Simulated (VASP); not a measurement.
Input:

```
CELL_PARAMETERS angstrom
      2.91244     0.00000     0.00000
      0.00000     2.91244     0.00000
      0.00000     0.00000     2.91244
ATOMIC_POSITIONS crystal
  Zn 0.50000 0.50000 0.50000
  Cu 0.00000 0.00000 0.00000
```

Computed with PBEsol GGA, VASP's PBE PAW potentials (set 64) (plane waves; VASP). Numerical set-up: 520 eV cut-off, 12×12×12 Γ-centred mesh, first-order Methfessel-Paxton smearing of 0.10 eV, potentials Zn Cu.

Q: The job: CuZn (CsCl type), 2 atoms, PBEsol, static run, 520 eV, 12×12×12 Γ-centred mesh. Roughly how much core time does it take on a busy server core?

A: About 40 core-seconds (one run on a shared machine, a rough figure). It had 84 irreducible k-points, 15 bands, up to 691 plane waves and 13 electronic steps.

The compound is CuZn in the CsCl type structure. It was relaxed first. The electron count is odd and the run is not spin-polarised, which forces a metal.
